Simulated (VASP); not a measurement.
# GdO (F-43m) in VASP: notebook

Runs on GdO. Level: PBE. Tasks: single point.

Program: VASP 6.6.1. These are calculated values, not measurements. Logs are shortened: lines on timing, memory, paths and dates and some standing lists are left out, and cuts for length are marked.

### Step 1. The cell of the first run

Symmetry: F-43m, No. 216, cubic system. Conventional cell: a = 5.436 Å, b = 5.436 Å, c = 5.436 Å, α = 90.00°, β = 90.00°, γ = 90.00°. Within 3.1 Å of Gd (site symmetry -43m) lie 4 O at 2.35 Å. Within 3.1 Å of O (site symmetry -43m) lie 4 Gd at 2.35 Å.

### Step 2. Single point, PBE, collinear spin, ferromagnetic start

The input, INCAR:

```
PREC     = Accurate       # precision mode
ENCUT    = 520            # plane-wave cutoff, eV
EDIFF    = 1E-6           # SCF threshold, eV
ISMEAR   = -1             # smearing method
SIGMA    = 0.05           # smearing width, eV
LREAL    = False          # projectors in reciprocal space
LASPH    = True           # aspherical terms in the spheres
NELM     = 150            # most SCF steps
ALGO     = Normal         # electronic algorithm
ISIF     = 2              # what is computed and relaxed
LWAVE    = False          # write WAVECAR
LCHARG   = False          # write CHGCAR
ISPIN    = 2              # spin polarisation
MAGMOM   = 7 0            # initial moments
LORBIT   = 11             # projections on sites
LMAXMIX  = 6              # l up to which the mixer works
GGA      = PE             # functional
NBANDS   = 23             # bands
```

The input, KPOINTS:

```
Automatic mesh
0
Gamma
  9 9 9
```

The input, POSCAR:

```
GdO
1.0
    0.0000000000      2.7178813158      2.7178813158
    2.7178813158      0.0000000000      2.7178813158
    2.7178813158      2.7178813158      0.0000000000
Gd O
1 1
Direct
    0.0000000000      0.0000000000      0.0000000000
    0.2500000000      0.2500000000      0.2500000000
```

Potentials or basis: VASP PAW PBE potentials, release 64 (Gd, O).

On the command line:

```
cat potpaw_PBE.64/Gd/POTCAR potpaw_PBE.64/O/POTCAR > POTCAR
mpirun -np 1 vasp_std > vasp.out
```

OUTCAR:

```text
PREC = Accurate
   ENCUT = 520
   EDIFF = 1E-6
   ISMEAR = -1
   LREAL = False
   LASPH = True
   NELM = 150
   ISIF = 2
   ISPIN = 2
   LORBIT = 11
   GGA = PE

 ion  position               nearest neighbor table
   1  0.000  0.000  0.000-   2 2.35   2 2.35   2 2.35   2 2.35
   2  0.250  0.250  0.250-   1 2.35   1 2.35   1 2.35   1 2.35

  LATTYP: Found a face centered cubic cell.
 ALAT       =     5.4357626316

  Lattice vectors:

 A1 = (   0.0000000000,   2.7178813158,   2.7178813158)
 A2 = (   2.7178813158,   0.0000000000,   2.7178813158)
 A3 = (   2.7178813158,   2.7178813158,   0.0000000000)

Analysis of symmetry for initial positions (statically):
[... 5 lines left out ...]
 face centered cubic supercell.

 Subroutine GETGRP returns: Found 24 space group operations
 (whereof 24 operations were pure point group operations)
 out of a pool of 48 trial point group operations.

The static configuration has the point symmetry T_d .

Analysis of symmetry for dynamics (positions and initial velocities):
[... 5 lines left out ...]
 face centered cubic supercell.

 Subroutine GETGRP returns: Found 24 space group operations
 (whereof 24 operations were pure point group operations)
 out of a pool of 48 trial point group operations.

The dynamic configuration has the point symmetry T_d .

Analysis of structural, dynamic, and magnetic symmetry:
=====================================================================
 Subroutine PRICEL returns:
 Original cell was already a primitive cell.

 Routine SETGRP: Setting up the symmetry group for a
 face centered cubic supercell.

 Subroutine GETGRP returns: Found 24 space group operations
 (whereof 24 operations were pure point group operations)
 out of a pool of 48 trial point group operations.

The overall configuration has the point symmetry T_d .

 Subroutine INISYM returns: Found 24 space group operations
 (whereof 24 operations are pure point group operations),
 and found     1 'primitive' translations

----------------------------------------------------------------------------------------

                                     Primitive cell

  volume of cell :      40.1533

  direct lattice vectors                    reciprocal lattice vectors
     0.000000000  2.717881316  2.717881316    -0.183966826  0.183966826  0.183966826
     2.717881316  0.000000000  2.717881316     0.183966826 -0.183966826  0.183966826
     2.717881316  2.717881316  0.000000000     0.183966826  0.183966826 -0.183966826

  length of vectors
     3.843664618  3.843664618  3.843664618     0.318639890  0.318639890  0.318639890

  position of ions in fractional coordinates (direct lattice)
     0.000000000  0.000000000  0.000000000
     0.250000000  0.250000000  0.250000000

  ion indices of the primitive-cell ions
   primitive index   ion index
                 1           1
                 2           2

----------------------------------------------------------------------------------------

 KPOINTS: Automatic mesh

Automatic generation of k-mesh.
 Grid dimensions read from file:
 generate k-points for:    9    9    9

 Generating k-lattice:

  Cartesian coordinates                     Fractional coordinates (reciprocal lattice)
    -0.020440758  0.020440758  0.020440758     0.111111111  0.000000000  0.000000000
     0.020440758 -0.020440758  0.020440758     0.000000000  0.111111111  0.000000000
     0.020440758  0.020440758 -0.020440758     0.000000000  0.000000000  0.111111111

  Length of vectors
     0.035404432  0.035404432  0.035404432

  Shift w.r.t. Gamma in fractional coordinates (k-lattice)
     0.000000000  0.000000000  0.000000000

 Subroutine IBZKPT returns following result:
 ===========================================

 Found     35 irreducible k-points:

 Following reciprocal coordinates:
            Coordinates               Weight
  0.000000  0.000000  0.000000      1.000000
  0.111111  0.000000  0.000000      8.000000
  0.222222  0.000000  0.000000      8.000000
  0.333333  0.000000  0.000000      8.000000
  0.444444  0.000000  0.000000      8.000000
  0.111111  0.111111  0.000000      6.000000
[... 16 lines left out ...]
 -0.333333  0.333333  0.000000     12.000000
  0.444444  0.444444  0.000000      6.000000
 [... further k-points ...]
   k-points           NKPTS =     35   k-points in BZ     NKDIM =     35   number of bands    NBANDS=     23
   number of dos      NEDOS =    301   number of ions     NIONS =      2
   total plane-waves  NPLWV =  27000
   dimension x,y,z NGX =    30 NGY =   30 NGZ =   30
   dimension x,y,z NGXF=    60 NGYF=   60 NGZF=   60
   ions per type =               1   1
   NGX,Y,Z   is equivalent  to a cutoff of  12.98, 12.98, 12.98 a.u.
   NGXF,Y,Z  is equivalent  to a cutoff of  25.95, 25.95, 25.95 a.u.
 SYSTEM =  unknown system
   PREC   = accura    normal or accurate (medium, high low for compatibility)
   ISTART =      0    job   : 0-new  1-cont  2-samecut
   ICHARG =      2    charge: 1-file 2-atom 10-const
   ISPIN  =      2    spin polarized calculation?
   LNONCOLLINEAR =      F non collinear calculations
   LSORBIT =      F    spin-orbit coupling
   LASPH  =      T    aspherical Exc in radial PAW
   ENCUT  =  520.0 eV  38.22 Ry    6.18 a.u.   7.15  7.15  7.15*2*pi/ulx,y,z
   NELM   =    150;   NELMIN=  2; NELMDL= -5     # of ELM steps
   EDIFF  = 0.1E-05   stopping-criterion for ELM
   LREAL  =      F    real-space projection
   EDIFFG = 0.1E-04   stopping-criterion for IOM
   NSW    =      0    number of steps for IOM
   IBRION =     -1    ionic relax: 0-MD 1-quasi-New 2-CG
   NFREE  =      0    steps in history (QN), initial steepest desc. (CG)
   ISIF   =      2    stress and relaxation
   ISYM   =      2    0-nonsym 1-usesym 2-fastsym
   POTIM  = 0.5000    time-step for ionic-motion
   TEBEG  =    0.0;   TEEND  =   0.0 temperature during run
   PSTRESS=    0.0 pullay stress
   NELECT =      24.0000    total number of electrons
   NUPDOWN=      -1.0000    fix difference up-down
   EMIN   =  10.00;   EMAX   =-10.00  energy-range for DOS
   EFERMI =   0.00;   METHOD = LEGACY
   ISMEAR =    -1;   SIGMA  =   0.05  broadening in eV -4-tet -1-fermi 0-gaus
   EFERMI_NEDOS =   21; number of points for ismear=-14 and -15
   IALGO  =     38    algorithm
   IMIX   =      4    mixing-type and parameters
     AMIX     =   0.40;   BMIX     =  1.00
     AMIX_MAG =   1.60;   BMIX_MAG =  1.00
  volume/ion in A,a.u.               =      20.08       135.48
  Fermi-wavevector in a.u.,A,eV,Ry     =   1.379023  2.605975 25.874250  1.901704
  Thomas-Fermi vector in A             =   2.504030
   LORBIT       =     11    0 simple, 1 ext, 2 COOP (PROOUT), +10 PAW based schemes
   GGA     = PE    functional components
   LHFCALC =     F    Hartree Fock is set to
   AEXX    =    0.0000 exact exchange contribution
   IVDW    =     0    specifies the selected vdW correction
   LEPSILON=     F    determine dielectric tensor
   LRPA    =     F    only Hartree local field effects (RPA)
 spin polarized calculation
  energy-cutoff  :      520.00
  volume of cell :       40.15
 maximum number of plane-waves:      1092
 NGX is ok and might be reduce to    30
   NGX = 15   NGY = 15   NGZ = 15

 number of electron      23.9999989 magnetization       7.5642561

 Free energy of the ion-electron system (eV)
  ---------------------------------------------------
  ext. energy  EPLUGINS =         0.00000000
  ---------------------------------------------------
  free energy    TOTEN  =       -22.05039244 eV

  energy without entropy =      -22.03343946  energy(sigma->0) =      -22.04191595

 E-fermi :   3.9569     XC(G=0):  -9.9899

 val. band max:        3.9249164692   @ k =   0.3333   0.0000   0.0000
 cond. band min:       3.9652220756   @ k =   0.3333   0.1111   0.0000
 fundamental gap:      0.0403056064
 Fermi energy:         3.9568555220

 spin component 1

 k-point     1 :       0.0000    0.0000    0.0000
  band No.  band energies     occupation
      1     -41.6055      1.00000
      2     -18.8733      1.00000
      3     -18.8733      1.00000
      4     -18.8733      1.00000
      5     -15.4030      1.00000
      6      -1.8788      1.00000
[... 15 lines left out ...]
     22      15.0607      0.00000
     23      15.3628      0.00000

 k-point     2 :       0.1111    0.0000    0.0000
  band No.  band energies     occupation
      1     -41.6015      1.00000
      2     -18.9922      1.00000
      3     -18.8818      1.00000
      4     -18.8818      1.00000
      5     -15.2938      1.00000
      6      -1.9450      1.00000
[... 15 lines left out ...]
     22      13.7882      0.00000
     23      15.6096      0.00000

 k-point     3 :       0.2222    0.0000    0.0000
  band No.  band energies     occupation
      1     -41.5913      1.00000
      2     -19.2624      1.00000
      3     -18.9033      1.00000
      4     -18.9033      1.00000
      5     -15.0547      1.00000
      6      -1.9771      1.00000
[... 15 lines left out ...]
     22      12.1708      0.00000
     23      16.2942      0.00000
[... 495 lines left out ...]
 k-point    23 :      -0.3333    0.3333    0.0000
  band No.  band energies     occupation
      1     -41.5626      1.00000
      2     -19.6769      1.00000
      3     -19.1820      1.00000
      4     -18.9967      1.00000
      5     -14.4900      1.00000
      6      -1.8930      1.00000
[... 15 lines left out ...]
     22      12.3146      0.00000
     23      13.2543      0.00000

 k-point    24 :       0.4444    0.4444    0.0000
  band No.  band energies     occupation
      1     -41.5612      1.00000
      2     -19.7662      1.00000
      3     -19.0517      1.00000
      4     -19.0517      1.00000
      5     -14.4881      1.00000
      6      -2.3745      1.00000
[... 15 lines left out ...]
     22      13.0637      0.00000
     23      14.0919      0.00000

 [... further k-points ...]

 spin component 2

 k-point     1 :       0.0000    0.0000    0.0000
  band No.  band energies     occupation
      1     -38.4339      1.00000
      2     -16.5569      1.00000
      3     -16.5569      1.00000
      4     -16.5569      1.00000
      5     -15.3607      1.00000
      6      -1.4979      1.00000
[... 15 lines left out ...]
     22      16.2058      0.00000
     23      16.2064      0.00000

 k-point     2 :       0.1111    0.0000    0.0000
  band No.  band energies     occupation
      1     -38.4285      1.00000
      2     -16.8416      1.00000
      3     -16.5679      1.00000
      4     -16.5679      1.00000
      5     -15.0950      1.00000
      6      -1.5452      1.00000
[... 15 lines left out ...]
     22      14.8055      0.00000
     23      16.4778      0.00000

 k-point     3 :       0.2222    0.0000    0.0000
  band No.  band energies     occupation
      1     -38.4149      1.00000
      2     -17.3214      1.00000
      3     -16.5953      1.00000
      4     -16.5953      1.00000
      5     -14.6701      1.00000
      6      -1.5430      1.00000
[... 15 lines left out ...]
     22      13.2402      0.00000
     23      17.2556      0.00000
[... 495 lines left out ...]
 k-point    23 :      -0.3333    0.3333    0.0000
  band No.  band energies     occupation
      1     -38.3763      1.00000
      2     -17.9930      1.00000
      3     -16.9393      1.00000
      4     -16.7149      1.00000
      5     -13.8511      1.00000
      6      -1.4252      1.00000
[... 15 lines left out ...]
     22      13.5172      0.00000
     23      14.6566      0.00000

 k-point    24 :       0.4444    0.4444    0.0000
  band No.  band energies     occupation
      1     -38.3744      1.00000
      2     -18.0768      1.00000
      3     -16.7856      1.00000
      4     -16.7856      1.00000
      5     -13.8668      1.00000
      6      -2.0258      1.00000
[... 15 lines left out ...]
     22      14.3803      0.00000
     23      15.2074      0.00000

 [... further k-points ...]
[... 5 lines left out ...]
  --------------------------------------------------------------------------------------
  -------------------------------------------------------------------------------------
  Total       -0.5485900     -0.5485900     -0.5485900      0.0000000     -0.0000000     -0.0000000
  in kB      -21.8895584    -21.8895584    -21.8895584      0.0000000     -0.0000000     -0.0000000
  external PRESSURE =     -21.8895584 kB  Pullay stress =       0.0000000 kB

 VOLUME and BASIS-vectors are now :
 -----------------------------------------------------------------------------
  energy-cutoff  :      520.00
  volume of cell :       40.15
      direct lattice vectors                 reciprocal lattice vectors
     0.000000000  2.717881316  2.717881316    -0.183966826  0.183966826  0.183966826
     2.717881316  0.000000000  2.717881316     0.183966826 -0.183966826  0.183966826
     2.717881316  2.717881316  0.000000000     0.183966826  0.183966826 -0.183966826

 POSITION                                       TOTAL-FORCE (eV/Angst)
 -----------------------------------------------------------------------------------
      0.00000      0.00000      0.00000        -0.000000     -0.000000     -0.000000
      1.35894      1.35894      1.35894         0.000000      0.000000      0.000000
 -----------------------------------------------------------------------------------
    total drift:                               -0.000000     -0.000000     -0.000000

  FREE ENERGIE OF THE ION-ELECTRON SYSTEM (eV)
  ---------------------------------------------------
  free  energy   TOTEN  =       -22.0503924359 eV

  energy  without entropy=      -22.0334394627  energy(sigma->0) =      -22.04191595

 total charge

# of ion       s       p       d       f       tot
--------------------------------------------------
    1        2.032   5.631   0.464   7.073  15.200
    2        1.568   3.419   0.000   0.000   4.987
--------------------------------------------------
tot          3.600   9.050   0.464   7.073  20.186

 magnetization (x)

# of ion       s       p       d       f       tot
--------------------------------------------------
    1        0.001  -0.057   0.176   6.748   6.868
    2        0.003  -0.019   0.000   0.000  -0.016
--------------------------------------------------
tot          0.004  -0.076   0.176   6.748   6.852
```

Run time: 57 s. Hardware: 1 thread of Intel Xeon 6975P-C (Granite Rapids), shared host; peak memory 0.23 GiB.

What came out:

```yaml
Free_energy: -22.0504 eV
Pressure: -2.2 GPa
Net_moment: 7.56 μB per cell
Site_moments: Gd +6.87; O -0.02 μB
Valence_electrons_inside_the_program's_atomic_spheres: Gd 15.20; O 4.99
```

Caveat: spin-orbit coupling is left out, which moves the levels of the heavy elements; a cell with one magnetic atom can't hold antiferromagnetic order, which such compounds often take; without U or exact exchange the f levels are misplaced, which can shift volumes. The state reached can hang on the start; a lower one may exist.

### Step 3. Single point, PBE, collinear spin, ferromagnetic start

This run uses another cell than the first one, of 20.47 Å³/atom, 1.020 times its volume.

Changes to INCAR since step 2:

```diff
@@ -2,3 +2,3 @@
 ENCUT    = 520            # plane-wave cutoff, eV
-EDIFF    = 1E-6           # SCF threshold, eV
+EDIFF    = 1E-7           # SCF threshold, eV
 ISMEAR   = -1             # smearing method
```

KPOINTS is that of step 2.

The input, POSCAR:

```
GdO
1.0
    0.0000000000      2.7355303903      2.7355303903
    2.7355303903      0.0000000000      2.7355303903
    2.7355303903      2.7355303903      0.0000000000
Gd O
1 1
Direct
    0.0000000000      0.0000000000      0.0000000000
    0.2500000000      0.2500000000      0.2500000000
```

Potentials or basis: VASP PAW PBE potentials, release 64 (Gd, O).

On the command line:

```
cat potpaw_PBE.64/Gd/POTCAR potpaw_PBE.64/O/POTCAR > POTCAR
mpirun -np 1 vasp_std > vasp.out
```

It took 82 s on 1 thread of Intel Xeon 6975P-C (Granite Rapids), shared host; peak memory 0.23 GiB.

Results (log left out):

```
Free energy                                           : -22.0357 eV
Pressure                                              : -3.9 GPa
Net moment                                            : 7.56 μB per cell
Site moments                                          : Gd +6.86; O -0.02 μB
Valence electrons inside the program's atomic spheres : Gd 15.19; O 4.98
```

Levels at points of the mesh, in eV from the Fermi level:
Spin up:
| k point | band 13 | band 14 | band 15 | band 16 | band 17 | band 18 | band 19 | band 20 |
| --- | --- | --- | --- | --- | --- | --- | --- | --- |
| (0.00, 0.00, 0.00) | -4.67 | -4.67 | -4.67 | -2.20 | 2.54 | 2.54 | 4.36 | 4.36 |
Spin down:
```
           k point  band 6  band 7  band 8  band 9  band 10  band 11
(0.00, 0.00, 0.00)   -5.35   -5.35   -5.35   -1.39     0.37     0.37
```

Caveat: spin-orbit coupling is left out, which moves the levels of the heavy elements; a cell with one magnetic atom can't hold antiferromagnetic order, which such compounds often take; without U or exact exchange the f levels are misplaced, which can shift volumes.

(Part 1 of 2 ends here.)
